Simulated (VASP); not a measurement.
OSZICAR of a VASP run on IrO₂ (rutile):

OSZICAR:
```
       N       E                     dE             d eps       ncg     rms          rms(c)
DAV:   1     0.526903250559E+03    0.52690E+03   -0.23948E+04  3000   0.193E+03
DAV:   2     0.158602219518E+02   -0.51104E+03   -0.50135E+03  3046   0.508E+02
DAV:   3    -0.500489483540E+02   -0.65909E+02   -0.64402E+02  4492   0.176E+02
DAV:   4    -0.528047293217E+02   -0.27558E+01   -0.26974E+01  3735   0.342E+01
DAV:   5    -0.528814667021E+02   -0.76737E-01   -0.76564E-01  4024   0.601E+00    0.513E+01
DAV:   6    -0.463372821188E+02    0.65442E+01   -0.45874E+01  4531   0.610E+01    0.227E+01
DAV:   7    -0.457120174770E+02    0.62526E+00   -0.58503E+00  4603   0.285E+01    0.151E+01
DAV:   8    -0.455698069510E+02    0.14221E+00   -0.59539E-01  4722   0.868E+00    0.845E-01
DAV:   9    -0.455664000037E+02    0.34069E-02   -0.30450E-02  3661   0.132E+00    0.453E-01
DAV:  10    -0.455644795558E+02    0.19204E-02   -0.67785E-03  4208   0.971E-01    0.148E-01
DAV:  11    -0.455643398450E+02    0.13971E-03   -0.13752E-03  3640   0.270E-01    0.553E-02
DAV:  12    -0.455643331155E+02    0.67295E-05   -0.85596E-05  4561   0.120E-01    0.257E-02
DAV:  13    -0.455643337986E+02   -0.68312E-06   -0.84403E-06  3521   0.221E-02
   1 F= -.45564334E+02 E0= -.45564494E+02  d E =-.455643E+02
       N       E                     dE             d eps       ncg     rms          rms(c)
DAV:   1    -0.455647161802E+02   -0.38306E-03   -0.60538E-02  3075   0.214E+00    0.278E-01
DAV:   2    -0.455643471099E+02    0.36907E-03   -0.21416E-03  3974   0.368E-01    0.175E-01
DAV:   3    -0.455642535122E+02    0.93598E-04   -0.42584E-04  4082   0.215E-01    0.568E-02
DAV:   4    -0.455642528877E+02    0.62448E-06   -0.13787E-05  4441   0.388E-02    0.281E-02
DAV:   5    -0.455642531117E+02   -0.22403E-06   -0.11642E-06  2281   0.144E-02
   2 F= -.45564253E+02 E0= -.45564441E+02  d E =0.806869E-04
       N       E                     dE             d eps       ncg     rms          rms(c)
DAV:   1    -0.455645630987E+02   -0.31021E-03   -0.22905E-02  3043   0.131E+00    0.169E-01
DAV:   2    -0.455644262083E+02    0.13689E-03   -0.80285E-04  3932   0.226E-01    0.107E-01
DAV:   3    -0.455643897788E+02    0.36429E-04   -0.16034E-04  4080   0.131E-01    0.347E-02
DAV:   4    -0.455643886408E+02    0.11380E-05   -0.49699E-06  3837   0.233E-02    0.172E-02
DAV:   5    -0.455643878946E+02    0.74624E-06   -0.47582E-07  1828   0.902E-03
   3 F= -.45564388E+02 E0= -.45564558E+02  d E =-.540960E-04
```

### Question
Which electronic solver shows in the log?

### Answer
It is blocked Davidson (ALGO = Normal, or the opening steps of other solvers). The INCAR had ALGO = Normal.

### Question
Can the final energy be trusted as converged?

### Answer
The run converged. It stopped with EDIFF = 1E-6, NELM = 100, NSW = 40 and EDIFFG = -0.02 after 3 ionic steps (PBEsol GGA, plane waves, VASP's PBE PAW potentials (set 64)).

The compound is IrO2 in the rutile structure. This run relaxes it. Symmetry was kept, so distortions that lower it aren't found.
